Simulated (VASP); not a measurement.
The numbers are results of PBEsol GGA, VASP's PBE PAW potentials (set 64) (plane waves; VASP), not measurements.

A VASP calculation is set up with these files.

File POSCAR:
```
CuI
1
    0.0000000000     3.0250000000     3.0250000000
    3.0250000000     0.0000000000     3.0250000000
    3.0250000000     3.0250000000     0.0000000000
Cu I
1 1
Direct
  0.0000000000   0.0000000000   0.0000000000
  0.7500000000   0.7500000000   0.7500000000
```

### KPOINTS
```
Automatic mesh
0
Gamma
7 7 7
0 0 0
```

INCAR:
```
ALGO = Normal
EDIFF = 1E-6
EDIFFG = -0.01
ENCUT = 480
GGA = PS
IBRION = 2
ISIF = 3
ISMEAR = 0
LASPH = T
LCHARG = F
LMAXMIX = 4
LREAL = F
LWAVE = F
NELM = 100
NSW = 60
PREC = Accurate
SIGMA = 0.05
SYSTEM = CuI
```

POTCAR, in this order: Cu I (PBE.64 set). Program: vasp_std.

What VASP printed:

File OUTCAR:
```
 ion  position               nearest neighbor table
   1  0.000  0.000  0.000-   2 2.62   2 2.62   2 2.62   2 2.62
   2  0.750  0.750  0.750-   1 2.62   1 2.62   1 2.62   1 2.62
  LATTYP: Found a face centered cubic cell.
 ALAT       =     6.0500000000
 Subroutine PRICEL returns:
 Original cell was already a primitive cell.
 Subroutine GETGRP returns: Found 24 space group operations
The static configuration has the point symmetry T_d .
The dynamic configuration has the point symmetry T_d .
 Subroutine INISYM returns: Found 24 space group operations
 Subroutine IBZKPT returns following result:
 Found     20 irreducible k-points:

 Following reciprocal coordinates:
            Coordinates               Weight
  0.000000  0.000000  0.000000      1.000000
  0.142857  0.000000  0.000000      8.000000
  0.285714  0.000000  0.000000      8.000000
  0.428571  0.000000  0.000000      8.000000
  0.142857  0.142857  0.000000      6.000000
  0.285714  0.142857  0.000000     24.000000
  0.428571  0.142857  0.000000     24.000000
 -0.428571  0.142857  0.000000     24.000000
 -0.285714  0.142857  0.000000     24.000000
 -0.142857  0.142857  0.000000     12.000000
  0.285714  0.285714  0.000000      6.000000
  0.428571  0.285714  0.000000     24.000000
 -0.428571  0.285714  0.000000     24.000000
 -0.285714  0.285714  0.000000     12.000000
  0.428571  0.428571  0.000000      6.000000
 -0.428571  0.428571  0.000000     12.000000
  0.428571  0.285714  0.142857     24.000000
 -0.428571  0.285714  0.142857     48.000000
 -0.428571  0.428571  0.142857     24.000000
 -0.285714  0.428571  0.142857     24.000000
   k-points           NKPTS =     20   k-points in BZ     NKDIM =     20   number of bands    NBANDS=     13
   number of dos      NEDOS =    301   number of ions     NIONS =      2
   total plane-waves  NPLWV =  32768
   dimension x,y,z NGX =    32 NGY =   32 NGZ =   32
   dimension x,y,z NGXF=    64 NGYF=   64 NGZF=   64
   ions per type =               1   1
   PREC   = accura    normal or accurate (medium, high low for compatibility)
   ISTART =      0    job   : 0-new  1-cont  2-samecut
   ICHARG =      2    charge: 1-file 2-atom 10-const
   ISPIN  =      1    spin polarized calculation?
   LNONCOLLINEAR =      F non collinear calculations
   LSORBIT =      F    spin-orbit coupling
   INIWAV =      1    electr: 0-lowe 1-rand  2-diag
   ENCUT  =  480.0 eV  35.28 Ry    5.94 a.u.   7.64  7.64  7.64*2*pi/ulx,y,z
   NELM   =    100;   NELMIN=  2; NELMDL= -5     # of ELM steps
   EDIFF  = 0.1E-05   stopping-criterion for ELM
   LREAL  =      F    real-space projection
   NLSPLINE    = F    spline interpolate recip. space projectors
   LMAXMIX     =    4 max onsite mixed and CHGCAR
   VOSKOWN=      0    Vosko Wilk Nusair interpolation
   EDIFFG = -.1E-01   stopping-criterion for IOM
   NSW    =     60    number of steps for IOM
   NBLOCK =      1;   KBLOCK =     60    inner block; outer block
   IBRION =      2    ionic relax: 0-MD 1-quasi-New 2-CG
   NFREE  =      1    steps in history (QN), initial steepest desc. (CG)
   ISIF   =      3    stress and relaxation
   ISYM   =      2    0-nonsym 1-usesym 2-fastsym
   TEIN   =    0.0    initial temperature
   TEBEG  =    0.0;   TEEND  =   0.0 temperature during run
   SMASS  =  -3.00    Nose mass-parameter (am)
   PSTRESS=    0.0 pullay stress
   NELECT =      18.0000    total number of electrons
   EFERMI =   0.00;   METHOD = LEGACY
   ISMEAR =     0;   SIGMA  =   0.05  broadening in eV -4-tet -1-fermi 0-gaus
   IALGO  =     38    algorithm
   LDIAG  =      T    sub-space diagonalisation (order eigenvalues)
   IMIX   =      4    mixing-type and parameters
     AMIX     =   0.40;   BMIX     =  1.00
     AMIX_MAG =   1.60;   BMIX_MAG =  1.00
...
```

**OSZICAR**
```
       N       E                     dE             d eps       ncg     rms          rms(c)
DAV:   1     0.102401896703E+03    0.10240E+03   -0.74820E+03   520   0.138E+03
DAV:   2     0.103447824752E+01   -0.10137E+03   -0.94810E+02   520   0.259E+02
DAV:   3    -0.633323902897E+01   -0.73677E+01   -0.72456E+01   713   0.796E+01
DAV:   4    -0.659477616375E+01   -0.26154E+00   -0.26136E+00   643   0.133E+01
DAV:   5    -0.659987386893E+01   -0.50977E-02   -0.50976E-02   736   0.188E+00    0.580E+00
DAV:   6    -0.651329511530E+01    0.86579E-01   -0.50384E+00   533   0.633E+01    0.384E+00
DAV:   7    -0.630017509384E+01    0.21312E+00   -0.10824E+00   570   0.385E+01    0.169E+00
DAV:   8    -0.630382020061E+01   -0.36451E-02   -0.90081E-02   776   0.603E+00    0.616E-01
DAV:   9    -0.629860894564E+01    0.52113E-02   -0.21744E-02   645   0.448E+00    0.242E-01
DAV:  10    -0.629868807470E+01   -0.79129E-04   -0.82477E-04   585   0.231E-01    0.192E-01
DAV:  11    -0.629856477700E+01    0.12330E-03   -0.84168E-04   727   0.958E-01    0.457E-02
DAV:  12    -0.629858096399E+01   -0.16187E-04   -0.13185E-04   570   0.752E-02    0.465E-02
DAV:  13    -0.629858177717E+01   -0.81318E-06   -0.32028E-06   642   0.174E-02
   1 F= -.62985818E+01 E0= -.62985818E+01  d E =-.629858E+01
       N       E                     dE             d eps       ncg     rms          rms(c)
DAV:   1    -0.717753560588E+01   -0.87895E+00   -0.12500E+01   520   0.870E+01    0.796E+00
DAV:   2    -0.694992135371E+01    0.22761E+00   -0.12753E+01   520   0.102E+02    0.420E+00
DAV:   3    -0.633484276472E+01    0.61508E+00   -0.24606E+00   610   0.652E+01    0.982E-01
DAV:   4    -0.633550058745E+01   -0.65782E-03   -0.35303E-01   780   0.125E+01    0.999E-01
DAV:   5    -0.632164289977E+01    0.13858E-01   -0.70234E-02   688   0.783E+00    0.526E-01
DAV:   6    -0.632158829626E+01    0.54604E-04   -0.20509E-03   550   0.358E-01    0.428E-01
DAV:   7    -0.632084317078E+01    0.74513E-03   -0.16917E-03   802   0.148E+00    0.111E-01
DAV:   8    -0.632084674929E+01   -0.35785E-05   -0.73798E-04   743   0.645E-01    0.735E-02
DAV:   9    -0.632084028419E+01    0.64651E-05   -0.15584E-05   781   0.892E-02    0.127E-02
DAV:  10    -0.632083542483E+01    0.48594E-05   -0.23236E-05   697   0.162E-01    0.729E-03
DAV:  11    -0.632083576024E+01   -0.33542E-06   -0.34220E-06   532   0.120E-02
   2 F= -.63208358E+01 E0= -.63208358E+01  d E =-.222540E-01
```

File OUTCAR:
```
------------------------ aborting loop because EDIFF is reached ----------------------------------------
  FORCE on cell =-STRESS in cart. coord.  units (eV):
  Direction    XX          YY          ZZ          XY          YZ          ZX
  --------------------------------------------------------------------------------------
  Total       -0.0040313     -0.0040313     -0.0040313      0.0000000      0.0000000      0.0000000
  in kB       -0.1229540     -0.1229540     -0.1229540      0.0000000      0.0000000      0.0000000
  external PRESSURE =      -0.1229540 kB  Pullay stress =       0.0000000 kB
  volume of cell :       52.53
      direct lattice vectors                 reciprocal lattice vectors
    -0.000000000  2.972529650  2.972529650    -0.168206901  0.168206901  0.168206901
     2.972529650  0.000000000  2.972529650     0.168206901 -0.168206901  0.168206901
     2.972529650  2.972529650  0.000000000     0.168206901  0.168206901 -0.168206901
  FREE ENERGIE OF THE ION-ELECTRON SYSTEM (eV)
  ---------------------------------------------------
  free  energy   TOTEN  =        -6.3208357602 eV

  energy  without entropy=       -6.3208357602  energy(sigma->0) =       -6.32083576

 reached required accuracy - stopping structural energy minimisation
```
(Selected blocks of OUTCAR.)

File CONTCAR:
```
CuI
   1.00000000000000
    -0.0000000000000000    2.9725296503488496    2.9725296503488496
     2.9725296503488496    0.0000000000000000    2.9725296503488496
     2.9725296503488496    2.9725296503488496    0.0000000000000000
  Cu              I
     1     1
Direct
     0.0000000000000000    1.0000000000000000    0.0000000000000000
     0.7500000000000000    0.7500000000000000    0.7500000000000000
```

OUTCAR:
```
 val. band max:        4.9392741728   @ k =   0.0000   0.0000   0.0000

 cond. band min:       6.1271916539   @ k =   0.0000   0.0000   0.0000


 Fermi energy:         5.1738911933

 k-point     1 :       0.0000    0.0000    0.0000
  band No.  band energies     occupation
      1      -9.4119      2.00000
      2       1.0157      2.00000
      3       1.0157      2.00000
      4       1.0157      2.00000
      5       2.8080      2.00000
      6       2.8080      2.00000
      7       4.9393      2.00000
      8       4.9393      2.00000
      9       4.9393      2.00000
     10       6.1272      0.00000
     11       9.7016      0.00000
     12       9.7016      0.00000
     13       9.7016      0.00000

 k-point     2 :       0.1429    0.0000    0.0000
  band No.  band energies     occupation
      1      -9.3039      2.00000
      2       0.6270      2.00000
      3       1.0265      2.00000
      4       1.0265      2.00000
      5       2.7993      2.00000
      6       2.7993      2.00000
      7       4.1015      2.00000
      8       4.7672      2.00000
      9       4.7672      2.00000
     10       6.9619      0.00000
     11       9.6732      0.00000
     12       9.9982      0.00000
     13       9.9982      0.00000

 k-point     3 :       0.2857    0.0000    0.0000
  band No.  band energies     occupation
      1      -9.0401      2.00000
      2      -0.2488      2.00000
      3       1.0452      2.00000
      4       1.0452      2.00000
      5       2.8003      2.00000
      6       2.8003      2.00000
      7       3.3116      2.00000
      8       4.4233      2.00000
      9       4.4233      2.00000
     10       7.2184      0.00000
     11      10.3322      0.00000
     12      10.3322      0.00000
     13      10.8764      0.00000

 k-point     4 :       0.4286    0.0000    0.0000
  band No.  band energies     occupation
      1      -8.8021      2.00000
      2      -0.9428      2.00000
      3       1.0537      2.00000
...
```

Energy and stress use the plane-wave basis of the starting cell. Unless said otherwise, spin-orbit coupling is left out, though it shifts the bands of the heavy elements here.

The compound is CuI in the zinc blende structure. This run relaxes it. Symmetry was kept, so distortions that lower it aren't found.
